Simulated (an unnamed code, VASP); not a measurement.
# Cross-check of Te2Mo between VASP and the unnamed code

Wanted: the spread between two codes on one cell, functional and k mesh. Of the first pair: The structure shown is the start of the unnamed-code relaxation below; VASP solves that cell, so the two are compared at the walk's first step.

Main program and level: unnamed code; plane waves, with VASP 6.6.1 beside it; PBE.

**1. The starting structure**

The cell holds 3 atoms: 1 Mo and 2 Te. Cell: a = 3.961 Å, b = 3.961 Å, c = 31.534 Å, α = 90.0°, β = 90.0°, γ = 120.0°. Vacuum lies along c. The height across the vacuum is the one that the program set for its solve, not the one typed.

**2. The unnamed code: relaxation, PBE**

The unnamed code runs on its default PAW (the set named soft_2) files.

The two programs are compared at the cell with which this relaxation starts, whose forces are those of its first step.

The input, input.yaml:

```yaml
crystal:
  lattice:
    - [3.96064994, 0.0, 0.0]
    - [-1.98032497, 3.4300234635, 0.0]
    - [0.0, 0.0, 18.0]
  atoms:
    - { symbol: Mo, position: [0.3333333333, 0.6666666667, 0.5] }
    - { symbol: Te, position: [0.6666666667, 0.3333333333, 0.6074192022] }
    - { symbol: Te, position: [0.6666666667, 0.3333333333, 0.3925807978] }
  periodic: [true, true, false]
kpoints:
  mp_grid: { grid: [6, 6, 1] }
hamiltonian:
  xc: pbe
scf:
  occupations: { method: fermi_dirac, width: 0.02 }
relax:
  f_tol: 0.01
  max_steps: 80
  cell: {}
```

On the command line:

```sh
dft run input.yaml --threads 16 --pin off --max-ram 29491MiB --backend cpu --events-out ev --progress --plain --runs-dir out
```

Numbers of over 12 decimals in the logs are rounded to 6 here.

Output:

```text
Warning: crystal.periodic: the lattice vector that does not repeat stood 0.000° off the slab's normal, 18.000 Å along it as the deck builds it. The run solves the slab on a vector along the normal, 31.534 Å long, with every atom where it was (on the deck's vector they left 14.13 Å outside them, and the widest stretch free of ions among them is 1.93 Å). A fractional position that the run reports is one of the run's ce [...]
crystal.periodic: the lattice vector that does not repeat stood 0.000° off the slab's normal, 18.000 Å along it as the deck builds it. The run solves the slab on a vector along the normal, 31.534 Å long, with every atom where it was (on the deck's vector they left 14.13 Å outside them, and the widest stretch free of ions among them is 1.93 Å). A fractional position that the run reports is one of the run's cell, which [...]
Engine: dft, aarch64-unknown-linux-gnu
Pseudopotentials: kind: paw
Pseudopotential: Mo, paw, valence charge 14, recommended cutoff 420 eV (normal), Mo.paw
Pseudopotential: Te, paw, valence charge 16, recommended cutoff 420 eV (normal), Te.paw
Functional definition: PBE
  parameter kappa = 0.804
  parameter beta = 0.066725
  exchange = pbe_x(kappa = kappa, mu = beta*pi^2/3)
  correlation = pbe_c(beta = beta)
Crystal: 3 atoms, lattice volume = 428.396 Å³
Basis set: ecut = 420 eV, 8445 PW (Γ), exchange–correlation on 54×54×432 points (8 copies of the dense FFT grid, shifted against one another)
Bands: 28, of which v1, the nominal top of the filled ones, is band 23 counted from 1 (22 counted from 0)
Symmetry: 12 space group operations
Space group: P-6m2 (ITA 187), of the structure as read, at distance tolerance 7.5e-5 Å
k-points: 7 of 36 (time reversal used)
Non-local potential: Mo, projectors of the file, l = 0: 3, l = 1: 2, l = 2: 2, l = 3: 1
Non-local potential: Te, projectors of the file, l = 0: 2, l = 1: 2, l = 2: 2, l = 3: 2
PAW form: soft (Blöchl's): semilocal exchange-correlation on the pseudo side does not see the compensation charge
PAW one-centre angular grid: Mo, 590 points (default); XC on 64 Gauss nodes
PAW one-centre angular grid: Te, 590 points (default); XC on 64 Gauss nodes
Initial density: superposition of atomic densities (neutral atoms: chi_scale 0, normalization atom), corrected by the library's trained network
Initial wavefunctions: pseudopotential atomic-orbital guess
Functional: x = pbe(κ = 0.804, μ = 0.219515), c = pbe(β = 0.066725)
SCF iter   1: F=—  HF=-18915.360039 eV  |F-HF|=—  |Δ(HF+E_count)|=         —  Δρ=2.03e-3  dr2=1.82e-2  ethr=1.77e-3  ⟨swp⟩=13.4  Hψ=1275  notcnv=0
preconditioner: auto → Resta (q_TF=auto, 1.881 Å⁻¹)  ε∞=2.7  [insulator: Δε(μ)=0.642 eV  Ē_g=5.863 eV  σ=0.020 eV  W_gap=1.00  n_scr=48 (ndim 8)  ℏωp=7.6 eV  f_vac=0.749  D(μ)=0.00/eV (n_scr^D=0)  ε∞_Penn≈2.7  vacuum switching on, ρ_ref=2.5e-3 e/Å³]
[...]
SCF iter   4: F=—  HF=-18916.723053 eV  |F-HF|=—  |Δ(HF+E_count)|=   4.54e-3  Δρ=6.36e-4  dr2=9.86e-4  ethr=9.57e-5  ⟨swp⟩=2.7  Hψ=344  notcnv=0  defer=6
SCF iter   5: F=—  HF=-18916.722987 eV  |F-HF|=—  |Δ(HF+E_count)|=   6.61e-5  Δρ=1.27e-4  dr2=1.03e-4  ethr=2.14e-6  ⟨swp⟩=3.3  Hψ=364  notcnv=0  defer=6
SCF iter   6: F=—  HF=-18916.723052 eV  |F-HF|=—  |Δ(HF+E_count)|=   6.52e-5  Δρ=3.59e-5  dr2=1.06e-5  ethr=2.24e-7  ⟨swp⟩=3.1  Hψ=345  notcnv=0  defer=6
SCF iter   7: F=-18916.723052 eV  HF=-18916.723052 eV  |F-HF|=3.03e-8  |Δ(HF+E_count)|=   5.42e-7  Δρ=7.59e-6  dr2=1.74e-7  ethr=6.52e-10  ⟨swp⟩=6.1  Hψ=1117  notcnv=0
SCF 4 converged in 7 iterations: F = -18916.723052 eV  dr2 = 1.74e-7
relax step   4: F+E_penalty+E_count = -18916.72305190 eV  Δ(F+E_penalty+E_count) = -1.453e-1 eV  max|allowed force component| = 1.542e-2 eV/Å  Δτ_max = 0.1086 Å  P = +1.096 N/m  Ω = 338.236 Å³  energy of the carried Pulay correction = +2.945e-3 eV  fix = [c, alpha, beta]  reactions: c +0.000 N/m  (7 SCF iters, dr2 threshold 3.00e-7 eV, accepted)
[...]
relax step   5: F+E_penalty+E_count = -18916.72965672 eV  Δ(F+E_penalty+E_count) = -6.605e-3 eV  max|allowed force component| = 3.757e-2 eV/Å  Δτ_max = 0.0112 Å  P = -0.222 N/m  Ω = 346.124 Å³  energy of the carried Pulay correction = +2.660e-3 eV  fix = [c, alpha, beta]  reactions: c -0.000 N/m  (6 SCF iters, dr2 threshold 3.00e-7 eV, accepted)
[...]
relax step   6: F+E_penalty+E_count = -18916.72994940 eV  Δ(F+E_penalty+E_count) = -2.927e-4 eV  max|allowed force component| = 3.088e-3 eV/Å  Δτ_max = 0.0012 Å  P = -0.001 N/m  Ω = 345.152 Å³  energy of the carried Pulay correction = +2.694e-3 eV  fix = [c, alpha, beta]  reactions: c -0.000 N/m  (5 SCF iters, dr2 threshold 8.82e-8 eV, accepted)
[...]
relax step   7: F+E_penalty+E_count = -18916.72774963 eV  Δ(F+E_penalty+E_count) = +2.200e-3 eV  max|allowed force component| = 3.778e-3 eV/Å  Δτ_max = 0.0000 Å  P = -0.011 N/m  Ω = 345.152 Å³  fix = [c, alpha, beta]  reactions: c -0.000 N/m  stress off target by 1.10e-2 N/m on what of the cell is left free  SCF on the basis re-selected at this cell (its energy is not comparable with the rows above)  (8 SCF iters)
basis re-selected at this cell: Δ(F+E_penalty+E_count) = +2.200e-3 eV, ΔP = -0.010 N/m vs the last step (what re-selecting the basis moved, of the pressure what is left beyond the Pulay correction that the steps carried, after the strain that the cell walked since its last selection, with what the two solves' SCF thresholds leave and, on support functions, any second-order correction that the steps lacked; it is no measure of the basis error at this ecutwfc). The dense FFT grid was sized anew with the basis: this SCF ran on 24×24×216 points, the steps before it on 27×27×216, so part of this shift can come from that change (see relax.cell in the input reference). [rest of the remark cut]
SCF converged after 8 iterations
Free energy (F): -18916.727750 eV
Harris-Foulkes:  -18916.727750 eV  (|F-HF|=4.73e-11)
Internal energy: -18916.727750 eV  (E = F + TS)
E sigma→0 (E₀):  -18916.727750 eV
Fermi energy:    -4.330836 eV
--- Per-component energies (eV) ---
  E_band       = -1360.384416
  E_kinetic    = 802.731486
  E_local      = -109092.851148  (includes V_loc(G=0)·N_el)
  E_nonlocal   = -476.426349
  E_hartree    = 54374.249425
  E_xc         = -431.952719
  E_vxc        = -437.155104  (∫ρ·V_xc dr)
  E_paw        = -12526.920883  (= ΣΔE_a)
  E_vpaw       = -905.181578  (= ΣTr[D̂ρ^β])
  E_aug_tail   = -0.000322  (compensation charges beyond the density's cutoff)
  E_ewald      = 48434.442760
  E_smearing   = -0.000000  (= −TS)
  E_closure    = 0.000000  (closes the sum)
  Σ components = -18916.727750   (vs F -18916.727750, Δ=0.00e0)
--- Forces (eV/Å), atoms counted from 1 ---
  atom   1  Mo     0.00000000     0.00000000     0.00000000
  atom   2  Te     0.00000000    -0.00000000     0.00377769
  atom   3  Te    -0.00000000    -0.00000000    -0.00377769
  max |Σ_I F_I| component: 1.39e-17 eV/Å
--- 2D stress c σ (N/m, compression-positive) ---
       -0.010972       0.000000       0.000000
        0.000000      -0.010972      -0.000000
        0.000000      -0.000000      -0.000000
  P = ½ c Tr σ = -0.0110 N/m
--- Relaxed structure (6 steps of the walk, 6 accepted, 1 SCFs on fresh bases) ---
  F+E_penalty+E_count = -18916.72774963 eV   max|allowed force component| = 3.778e-3 eV/Å   (the final SCF, on the basis selected at the relaxed cell)
  cell:  # Å, volume = 345.1524 Å³
    - [3.555080, 0, 0]
    - [-1.777540, 3.078789, 0]
    - [0, 0, 31.5341825584]
  atoms:
    - { symbol: Mo, position: [0.333333, 0.666667, 0.285405] }
    - { symbol: Te, position: [0.666667, 0.333333, 0.342737] }
    - { symbol: Te, position: [0.666667, 0.333333, 0.228072] }
```

Elapsed: 4.6 s, on 16 threads of Arm Neoverse V2, shared host; peak memory 0.86 GiB.

In the SCF lines HF is the Harris–Foulkes energy and dr2 the Hartree energy of the density residual, in eV; the loop may stop once dr2 is under the threshold and the program's other checks hold. Hψ counts applications of the Hamiltonian.

**3. VASP: single point, PBE, start cell, pair 1**

The same cell, functional, mesh and smearing now go to VASP, with its own data sets.

Lines of VASP's logs that name or quote its potential files are left out.

The input, INCAR:

```
SYSTEM = Te2Mo
PREC = Accurate
ENCUT = 400
EDIFF = 1E-06
NELM = 120
ISMEAR = -1
SIGMA = 0.02
LREAL = .FALSE.
ALGO = Normal
GGA = PE
NBANDS = 19
LASPH = .TRUE.
LORBIT = 11
LWAVE = .FALSE.
LCHARG = .FALSE.
ISIF = 2
LDIPOL = .TRUE.
IDIPOL = 3
DIPOL = 0.5 0.5 0.285
LVHAR = .TRUE.
GGA_COMPAT = .FALSE.
EFERMI = MIDGAP
NELMDL = -8
```

The input, POSCAR:

```
Te2Mo
1.0
    3.9606500000      0.0000000000      0.0000000000
   -1.9803250000      3.4300230000      0.0000000000
    0.0000000000      0.0000000000     31.5341830000
Mo Te
1 2
Direct
    0.3333333333      0.6666666667      0.2854045719
    0.6666666666      0.3333333334      0.3467204462
    0.6666666666      0.3333333334      0.2240886977
```

The input, KPOINTS:

```
Automatic mesh
0
Gamma
6 6 1
0 0 0
```

The projector-augmented-wave data sets are Mo_sv and Te (PBE family, release 64).

On the command line:

```sh
mpirun -np 1 vasp_std
```

Output:

```text
[banner, memory and clock lines left out]
running    1 mpi-ranks, on    1 nodes
 distrk:  each k-point on    1 cores,    1 groups
 distr:  one band on    1 cores,    1 groups

 POSCAR found type information on POSCAR MoTe
 POSCAR found :  2 types and       3 ions
 LDA part: xc-table for (Slater+PW92), standard interpolation
 POSCAR, INCAR and KPOINTS ok, starting setup
 FFT: planning ... GRIDC
 FFT: planning ... GRID_SOFT
 FFT: planning ... GRID
 WAVECAR not read
 entering main loop
       N       E                     dE             d eps       ncg     rms          rms(c)
DAV:   1     0.108528884490E+03    0.10853E+03   -0.10483E+04   378   0.779E+02
DAV:   2    -0.609750632069E+01   -0.11463E+03   -0.11281E+03   360   0.158E+02
DAV:   3    -0.175447557227E+02   -0.11447E+02   -0.11346E+02   404   0.426E+01
DAV:   4    -0.178230597219E+02   -0.27830E+00   -0.27668E+00   376   0.723E+00
DAV:   5    -0.178261806107E+02   -0.31209E-02   -0.31193E-02   347   0.856E-01
DAV:   6    -0.178262760064E+02   -0.95396E-04   -0.95395E-04   390   0.127E-01
DAV:   7    -0.178262769465E+02   -0.94002E-06   -0.93975E-06   350   0.129E-02
DAV:   8    -0.178262769632E+02   -0.16724E-07   -0.16618E-07   286   0.173E-03    0.946E+00
DAV:   9    -0.182867544816E+02   -0.46048E+00   -0.23406E+01   269   0.195E+01    0.100E+01
DAV:  10    -0.168462865292E+02    0.14405E+01   -0.17105E+01   285   0.160E+01    0.386E+00
DAV:  11    -0.166873458830E+02    0.15894E+00   -0.70541E-01   296   0.408E+00    0.143E+00
DAV:  12    -0.166651135675E+02    0.22232E-01   -0.19815E-01   307   0.203E+00    0.700E-01
DAV:  13    -0.166614775773E+02    0.36360E-02   -0.20910E-02   322   0.754E-01    0.228E-01
DAV:  14    -0.166607098544E+02    0.76772E-03   -0.29997E-03   312   0.292E-01    0.727E-02
[...]
DAV:  18    -0.166607607847E+02   -0.16417E-03   -0.34651E-05   280   0.222E-02    0.140E-02
DAV:  19    -0.166608501015E+02   -0.89317E-04   -0.17179E-05   292   0.158E-02    0.144E-02
DAV:  20    -0.166609419294E+02   -0.91828E-04   -0.59595E-06   316   0.828E-03    0.458E-03
DAV:  21    -0.166609582877E+02   -0.16358E-04   -0.12627E-06   264   0.605E-03    0.224E-03
DAV:  22    -0.166609844848E+02   -0.26197E-04   -0.73598E-07   241   0.238E-03    0.188E-03
DAV:  23    -0.166609877399E+02   -0.32551E-05   -0.40792E-08   184   0.900E-04    0.936E-04
DAV:  24    -0.166609920520E+02   -0.43120E-05   -0.12747E-07   209   0.936E-04    0.423E-04
DAV:  25    -0.166609927632E+02   -0.71124E-06   -0.46312E-09   178   0.316E-04
   1 F= -.16660993E+02 E0= -.16660993E+02  d E =-.118443E-07
```

[end of part 1 of 2]

[Lines on the potential files, build, host, timing and source positions are cut from VASP's logs without a mark.]

[Logs are printed without paths, hosts, clocks, repeated set-up lines and the standing remarks that a program may print on its own settings, such as how far it seeks lower states.]

[Hosts, paths, dates, database ids (printed as entryN), source tags and the programs' standing remarks are cut or masked in the printed files.]

[VASP runs that did not converge can be left out without a line of their own.]
